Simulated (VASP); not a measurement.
# LuSe2 in VASP: a series of runs

Runs on LuSe2. Level: PBEsol. Tasks: single point.

All numbers are computed with VASP 6.6.1; they aren't measurements. Logs are shortened: lines on timing, memory, paths and dates and some standing lists are left out, and cuts for length are marked.

**1. The cell of the first run**

Symmetry: R-3m, No. 166, trigonal system. Conventional cell: a = 4.061 Å, b = 4.061 Å, c = 15.917 Å, α = 90.00°, β = 90.00°, γ = 120.00°. Within 3.6 Å of Lu (site symmetry -3m) lie 6 Se at 2.75 Å. Se (site symmetry 3m) has 4 Lu at 2.75 to 3.87 Å and 6 Se at 3.38 to 3.70 Å within 3.9 Å.

**2. Single point, PBEsol (25.26 Å³/atom)**

The input, INCAR:

```
SYSTEM = LuSe2
PREC = Accurate ; ENCUT = 520
EDIFF = 1E-6 ; ISMEAR = 0
SIGMA = 0.05 ; LREAL = .False.
LASPH = .True. ; NELM = 60
ALGO = Normal ; ISIF = 2
LWAVE = .False. ; LCHARG = .False.
GGA = PS ; NBANDS = 26
```

The input, KPOINTS:

```
Automatic mesh
0
Gamma
  10 10 10
  0 0 0
```

The input, POSCAR:

```
LuSe2
1.0
    2.0305472551      1.1723370044      5.3056434486
   -2.0305472551      1.1723370044      5.3056434486
    0.0000000000     -2.3446740086      5.3056434486
Lu Se
1 2
Direct
    0.0000000000      0.0000000000      0.0000000000
    0.2432445016      0.2432445016      0.2432445016
    0.7567554984      0.7567554984      0.7567554984
```

Potentials or basis: VASP PAW PBE potentials, release 64 (Lu, Se).

Run with:

```
cat potpaw_PBE.64/Lu/POTCAR potpaw_PBE.64/Se/POTCAR > POTCAR
mpirun -np 1 vasp_std > vasp.out
```

OUTCAR:

```text
SYSTEM = LuSe2
   PREC = Accurate
   ENCUT = 520
   EDIFF = 1E-6
   ISMEAR = 0
   LREAL = .False.
   LASPH = .True.
   NELM = 60
   ISIF = 2
   GGA = PS

 ion  position               nearest neighbor table
   1  0.000  0.000  0.000-   3 2.75   2 2.75   3 2.75   3 2.75   2 2.75   2 2.75
   2  0.243  0.243  0.243-   1 2.75   1 2.75   1 2.75
   3  0.757  0.757  0.757-   1 2.75   1 2.75   1 2.75

  LATTYP: Found a trigonal (rhomboedric) cell.
 ALAT       =     5.8006334663
 COS(alpha) =     0.7549214232

  Lattice vectors:

 A1 = (   2.0305472551,   1.1723370044,   5.3056434486)
 A2 = (  -2.0305472551,   1.1723370044,   5.3056434486)
 A3 = (   0.0000000000,  -2.3446740086,   5.3056434486)

Analysis of symmetry for initial positions (statically):
=====================================================================
 Subroutine PRICEL returns:
 Original cell was already a primitive cell.

 Routine SETGRP: Setting up the symmetry group for a
 trigonal (rhombohedral) supercell.

 Subroutine GETGRP returns: Found 12 space group operations
 (whereof 12 operations were pure point group operations)
 out of a pool of 12 trial point group operations.

The static configuration has the point symmetry D_3d.

Analysis of symmetry for dynamics (positions and initial velocities):
=====================================================================
 Subroutine PRICEL returns:
 Original cell was already a primitive cell.

 Routine SETGRP: Setting up the symmetry group for a
 trigonal (rhombohedral) supercell.

 Subroutine GETGRP returns: Found 12 space group operations
 (whereof 12 operations were pure point group operations)
 out of a pool of 12 trial point group operations.

The dynamic configuration has the point symmetry D_3d.

 Subroutine INISYM returns: Found 12 space group operations
 (whereof 12 operations are pure point group operations),
 and found     1 'primitive' translations

----------------------------------------------------------------------------------------

                                     Primitive cell

  volume of cell :      75.7800

  direct lattice vectors                    reciprocal lattice vectors
     2.030547255  1.172337004  5.305643449     0.246239037  0.142166174  0.062826184
    -2.030547255  1.172337004  5.305643449    -0.246239037  0.142166174  0.062826184
     0.000000000 -2.344674009  5.305643449     0.000000000 -0.284332348  0.062826184

  length of vectors
     5.800633466  5.800633466  5.800633466     0.291190683  0.291190683  0.291190683

  position of ions in fractional coordinates (direct lattice)
     0.000000000  0.000000000  0.000000000
     0.243244502  0.243244502  0.243244502
     0.756755498  0.756755498  0.756755498

  ion indices of the primitive-cell ions
   primitive index   ion index
                 1           1
                 2           2
                 3           3

----------------------------------------------------------------------------------------

 KPOINTS: Automatic mesh

Automatic generation of k-mesh.
 Grid dimensions read from file:
 generate k-points for:   10   10   10

 Generating k-lattice:

  Cartesian coordinates                     Fractional coordinates (reciprocal lattice)
     0.024623904  0.014216617  0.006282618     0.100000000  0.000000000  0.000000000
    -0.024623904  0.014216617  0.006282618     0.000000000  0.100000000  0.000000000
     0.000000000 -0.028433235  0.006282618     0.000000000  0.000000000  0.100000000

  Length of vectors
     0.029119068  0.029119068  0.029119068

  Shift w.r.t. Gamma in fractional coordinates (k-lattice)
     0.000000000  0.000000000  0.000000000

 Subroutine IBZKPT returns following result:
 ===========================================

 Found    116 irreducible k-points:

 Following reciprocal coordinates:
            Coordinates               Weight
  0.000000  0.000000  0.000000      1.000000
  0.100000  0.000000  0.000000      6.000000
  0.200000  0.000000  0.000000      6.000000
  0.300000  0.000000  0.000000      6.000000
  0.400000 -0.000000  0.000000      6.000000
  0.500000  0.000000  0.000000      3.000000
[... 16 lines left out ...]
  0.300000  0.300000  0.000000      6.000000
  0.400000  0.300000  0.000000     12.000000
 [... further k-points ...]
   k-points           NKPTS =    116   k-points in BZ     NKDIM =    116   number of bands    NBANDS=     26
   number of dos      NEDOS =    301   number of ions     NIONS =      3
   total plane-waves  NPLWV = 110592
   dimension x,y,z NGX =    48 NGY =   48 NGZ =   48
   dimension x,y,z NGXF=    96 NGYF=   96 NGZF=   96
   ions per type =               1   2
   NGX,Y,Z   is equivalent  to a cutoff of  13.76, 13.76, 13.76 a.u.
   NGXF,Y,Z  is equivalent  to a cutoff of  27.51, 27.51, 27.51 a.u.
 SYSTEM =  LuSe2
   PREC   = accura    normal or accurate (medium, high low for compatibility)
   ISTART =      0    job   : 0-new  1-cont  2-samecut
   ICHARG =      2    charge: 1-file 2-atom 10-const
   ISPIN  =      1    spin polarized calculation?
   LNONCOLLINEAR =      F non collinear calculations
   LSORBIT =      F    spin-orbit coupling
   LASPH  =      T    aspherical Exc in radial PAW
   ENCUT  =  520.0 eV  38.22 Ry    6.18 a.u.  10.79 10.79 10.79*2*pi/ulx,y,z
   NELM   =     60;   NELMIN=  2; NELMDL= -5     # of ELM steps
   EDIFF  = 0.1E-05   stopping-criterion for ELM
   LREAL  =      F    real-space projection
   EDIFFG = 0.1E-04   stopping-criterion for IOM
   NSW    =      0    number of steps for IOM
   IBRION =     -1    ionic relax: 0-MD 1-quasi-New 2-CG
   NFREE  =      0    steps in history (QN), initial steepest desc. (CG)
   ISIF   =      2    stress and relaxation
   ISYM   =      2    0-nonsym 1-usesym 2-fastsym
   POTIM  = 0.5000    time-step for ionic-motion
   TEBEG  =    0.0;   TEEND  =   0.0 temperature during run
   PSTRESS=    0.0 pullay stress
   NELECT =      37.0000    total number of electrons
   NUPDOWN=      -1.0000    fix difference up-down
   EMIN   =  10.00;   EMAX   =-10.00  energy-range for DOS
   EFERMI =   0.00;   METHOD = LEGACY
   ISMEAR =     0;   SIGMA  =   0.05  broadening in eV -4-tet -1-fermi 0-gaus
   EFERMI_NEDOS =   21; number of points for ismear=-14 and -15
   IALGO  =     38    algorithm
   IMIX   =      4    mixing-type and parameters
     AMIX     =   0.40;   BMIX     =  1.00
     AMIX_MAG =   1.60;   BMIX_MAG =  1.00
  volume/ion in A,a.u.               =      25.26       170.46
  Fermi-wavevector in a.u.,A,eV,Ry     =   1.289111  2.436067 22.610273  1.661808
  Thomas-Fermi vector in A             =   2.421024
   LORBIT       =      0    0 simple, 1 ext, 2 COOP (PROOUT), +10 PAW based schemes
   GGA     = PS    functional components
   LHFCALC =     F    Hartree Fock is set to
   AEXX    =    0.0000 exact exchange contribution
   IVDW    =     0    specifies the selected vdW correction
   LEPSILON=     F    determine dielectric tensor
   LRPA    =     F    only Hartree local field effects (RPA)
 non-spin polarized calculation
 Gauss-broadening in eV      SIGMA  =   0.05
  energy-cutoff  :      520.00
  volume of cell :       75.78
 maximum number of plane-waves:      2060
 NGX is ok and might be reduce to    48
   NGX = 21   NGY = 21   NGZ = 21

 number of electron      37.0000002 magnetization

 Free energy of the ion-electron system (eV)
  ---------------------------------------------------
  ext. energy  EPLUGINS =         0.00000000
  ---------------------------------------------------
  free energy    TOTEN  =       -16.31419473 eV

  energy without entropy =      -16.31133332  energy(sigma->0) =      -16.31276402

 E-fermi :   2.1009     XC(G=0): -10.0335

 val. band max:        2.0967540936   @ k =   0.3000   0.3000   0.2000
 cond. band min:       2.1033189165   @ k =  -0.4000   0.4000   0.4000
 fundamental gap:      0.0065648229
 Fermi energy:         2.1009405104

 k-point     1 :       0.0000    0.0000    0.0000
  band No.  band energies     occupation
      1     -53.1619      2.00000
      2     -23.9225      2.00000
      3     -23.8126      2.00000
      4     -23.8126      2.00000
      5     -10.8570      2.00000
      6      -8.9620      2.00000
[... 18 lines left out ...]
     25       8.5624      0.00000
     26       8.5624      0.00000

 k-point     2 :       0.1000    0.0000    0.0000
  band No.  band energies     occupation
      1     -53.1617      2.00000
      2     -23.9202      2.00000
      3     -23.8237      2.00000
      4     -23.8149      2.00000
      5     -10.7725      2.00000
      6      -9.0050      2.00000
[... 18 lines left out ...]
     25       8.4622      0.00000
     26       8.5868      0.00000

 k-point     3 :       0.2000    0.0000    0.0000
  band No.  band energies     occupation
      1     -53.1611      2.00000
      2     -23.9141      2.00000
      3     -23.8526      2.00000
      4     -23.8209      2.00000
      5     -10.5417      2.00000
      6      -9.1130      2.00000
[... 18 lines left out ...]
     25       8.3544      0.00000
     26       9.0170      0.00000

 k-point     4 :       0.3000    0.0000    0.0000
  band No.  band energies     occupation
      1     -53.1604      2.00000
      2     -23.9072      2.00000
      3     -23.8872      2.00000
      4     -23.8282      2.00000
      5     -10.2348      2.00000
      6      -9.2373      2.00000
[... 18 lines left out ...]
     25       9.0748      0.00000
     26      10.0050      0.00000
[... 496 lines left out ...]
      1     -53.1601      2.00000
      2     -23.9031      2.00000
      3     -23.8935      2.00000
      4     -23.8423      2.00000
      5     -10.0802      2.00000
      6      -9.2972      2.00000
[... 18 lines left out ...]
     25       9.8733      0.00000
     26      10.0042      0.00000

 k-point    23 :       0.3000    0.3000    0.0000
  band No.  band energies     occupation
      1     -53.1604      2.00000
      2     -23.9083      2.00000
      3     -23.8868      2.00000
      4     -23.8284      2.00000
      5     -10.1219      2.00000
      6      -9.3583      2.00000
[... 18 lines left out ...]
     25       8.8163      0.00000
     26       9.3850      0.00000

 k-point    24 :       0.4000    0.3000    0.0000
  band No.  band energies     occupation
      1     -53.1600      2.00000
      2     -23.9076      2.00000
      3     -23.8980      2.00000
      4     -23.8374      2.00000
      5      -9.9150      2.00000
      6      -9.4295      2.00000
[... 18 lines left out ...]
     25       9.2394      0.00000
     26       9.4564      0.00000

 [... further k-points ...]

------------------------ aborting loop because EDIFF is reached ----------------------------------------

  FORCE on cell =-STRESS in cart. coord.  units (eV):
  Direction    XX          YY          ZZ          XY          YZ          ZX
  --------------------------------------------------------------------------------------
  -------------------------------------------------------------------------------------
  Total        0.5375942      0.5375942      0.4514061      0.0000000      0.0000000      0.0000000
  in kB       11.3660678     11.3660678      9.5438401      0.0000000      0.0000000      0.0000000
  external PRESSURE =      10.7586586 kB  Pullay stress =       0.0000000 kB

 VOLUME and BASIS-vectors are now :
 -----------------------------------------------------------------------------
  energy-cutoff  :      520.00
  volume of cell :       75.78
      direct lattice vectors                 reciprocal lattice vectors
     2.030547255  1.172337004  5.305643449     0.246239037  0.142166174  0.062826184
    -2.030547255  1.172337004  5.305643449    -0.246239037  0.142166174  0.062826184
     0.000000000 -2.344674009  5.305643449     0.000000000 -0.284332348  0.062826184

 POSITION                                       TOTAL-FORCE (eV/Angst)
 -----------------------------------------------------------------------------------
      0.00000      0.00000      0.00000         0.000000     -0.000000      0.000000
      0.00000      0.00000      3.87171        -0.000000     -0.000000     -0.034559
      0.00000      0.00000     12.04522        -0.000000      0.000000      0.034559
 -----------------------------------------------------------------------------------
    total drift:                                0.000000     -0.000000      0.000000

  FREE ENERGIE OF THE ION-ELECTRON SYSTEM (eV)
  ---------------------------------------------------
  free  energy   TOTEN  =       -16.3141947261 eV

  energy  without entropy=      -16.3113333210  energy(sigma->0) =      -16.31276402
```

Wall time 6.8 min (1 thread of Intel Xeon Platinum 8488C (Sapphire Rapids), shared host); peak memory 0.5 GiB.

What came out:

| Quantity | Value |
| --- | --- |
| Free energy | -16.3142 eV |
| Pressure | 1.1 GPa |
| Largest force | 0.035 eV/Å |
| Band gap on the k mesh | zero (an odd number of electrons rules out a gap without spin polarisation) |

Forces on the atoms (eV/Å):
```
Lu   0.000  0.000  0.000
Se   0.000  0.000 -0.035
Se   0.000  0.000  0.035
```

Stress tensor (GPa, compression positive):
```
1.14 0.00 0.00
0.00 1.14 0.00
0.00 0.00 0.95
```

Caveat: the PAW data sets were made with another functional, which shifts forces and pressure a little; spin-orbit coupling is left out, which moves the levels of the heavy elements.

**3. Single point, PBEsol (26.29 Å³/atom)**

This run uses another cell than the first one, of 26.29 Å³/atom.

The input, INCAR:

```
PREC = Accurate
ENCUT = 520
EDIFF = 1E-7
ISMEAR = 0
SIGMA = 0.05
LREAL = F
LASPH = T
NELM = 80
ALGO = Normal
ISIF = 2
LWAVE = F
LCHARG = F
GGA = PS
NBANDS = 26
```

The input, KPOINTS:

```
regular mesh
0
Gamma
  10 10 10
```

The input, POSCAR:

```
LuSe2
1.0
    2.0426741914      1.1793384943      5.4568266228
   -2.0426741914      1.1793384943      5.4568266228
    0.0000000000     -2.3586769885      5.4568266228
Lu Se
1 2
Direct
    0.0000000000      0.0000000000      0.0000000000
    0.2455822000      0.2455822000      0.2455822000
    0.7544178000      0.7544178000      0.7544178000
```

Potentials or basis: VASP PAW PBE potentials, release 64 (Lu, Se).

Run with:

```
cat potpaw_PBE.64/Lu/POTCAR potpaw_PBE.64/Se/POTCAR > POTCAR
mpirun -np 1 vasp_std > vasp.out
```

Run time: 7.9 min. Hardware: 1 thread of Intel Xeon Platinum 8488C (Sapphire Rapids), shared host; peak memory 0.5 GiB.

It converged, with:

```
Free energy            : -16.3179 eV
Pressure               : -0.4 GPa
Largest force          : 0.033 eV/Å
Band gap on the k mesh : zero (an odd number of electrons rules out a gap without spin polarisation)
```

Forces in eV/Å, atoms in the order of the input:
```
Lu   0.000  0.000  0.000
Se   0.000  0.000 -0.033
Se   0.000  0.000  0.033
```

Levels at points of the mesh, in eV from the Fermi level:
| k point | band 17 | band 18 | band 19 | band 20 | band 21 | band 22 |
| --- | --- | --- | --- | --- | --- | --- |
| (0.00, 0.00, 0.00) | 0.37 | 0.37 | 1.15 | 3.28 | 3.28 | 3.97 |
| (0.50, 0.00, 0.00) | -1.90 | -1.16 | -0.57 | 3.24 | 4.79 | 4.97 |
| (0.50, 0.50, 0.00) | -1.20 | -0.27 | 0.09 | 2.06 | 4.35 | 5.05 |
| (0.50, 0.50, 0.50) | -1.36 | -0.18 | -0.18 | 2.98 | 3.43 | 3.43 |

Caveat: the PAW data sets were made with another functional, which shifts forces and pressure a little; spin-orbit coupling is left out, which moves the levels of the heavy elements.

**4. Single point, PBEsol (26.81 Å³/atom)**

This run uses another cell than the first one, of 26.81 Å³/atom.

The input, INCAR:

```
PREC = Accurate ; ENCUT = 520
EDIFF = 1E-6 ; ISMEAR = 0
SIGMA = 0.05 ; LREAL = F
LASPH = T ; NELM = 100
ALGO = Normal ; ISIF = 2
LWAVE = F ; LCHARG = F
GGA = PS ; NBANDS = 26
```

KPOINTS is that of step 3.

The input, POSCAR:

```
LuSe2
1.0
    2.0500636711      1.1836048125      5.5237857730
   -2.0500636711      1.1836048125      5.5237857730
    0.0000000000     -2.3672096246      5.5237857730
Lu Se
1 2
Direct
    0.0000000000      0.0000000000      0.0000000000
    0.2467988204      0.2467988204      0.2467988204
    0.7532011796      0.7532011796      0.7532011796
```

Run with:

```
cat potpaw_PBE.64/Lu/POTCAR potpaw_PBE.64/Se/POTCAR > POTCAR
mpirun -np 1 vasp_std > vasp.out
```

It took 5.7 min on 1 thread of Intel Xeon Platinum 8488C (Sapphire Rapids), shared host; peak memory 0.5 GiB.

The run converged. Its results:

```yaml
Free_energy: -16.3103 eV
Pressure: -1.0 GPa
Largest_force: 0.038 eV/Å
Band_gap_on_the_k_mesh: zero (an odd number of electrons rules out a gap without spin polarisation)
```

Forces on the atoms (eV/Å):
```
Lu   0.000  0.000  0.000
Se   0.000  0.000 -0.038
Se   0.000  0.000  0.038
```

Levels at points of the mesh, in eV from the Fermi level:
```
           k point  band 16  band 17  band 18  band 19  band 20  band 21  band 22  band 23
(0.00, 0.00, 0.00)    -1.99     0.38     0.38     1.12     3.32     3.32     3.93     4.98
(0.50, 0.00, 0.00)    -2.12    -1.80    -1.13    -0.58     3.23     4.78     4.98     6.48
(0.50, 0.50, 0.00)    -1.27    -1.19    -0.29     0.06     2.15     4.35     5.05     5.92
(0.50, 0.50, 0.50)    -1.75    -1.29    -0.11    -0.11     3.07     3.46     3.46     5.98
```

Caveat: the PAW data sets were made with another functional, which shifts forces and pressure a little; spin-orbit coupling is left out, which moves the levels of the heavy elements.

[end of part 1 of 2]

The gap in the log of VASP goes by the Fermi energy; the results here count the filled bands.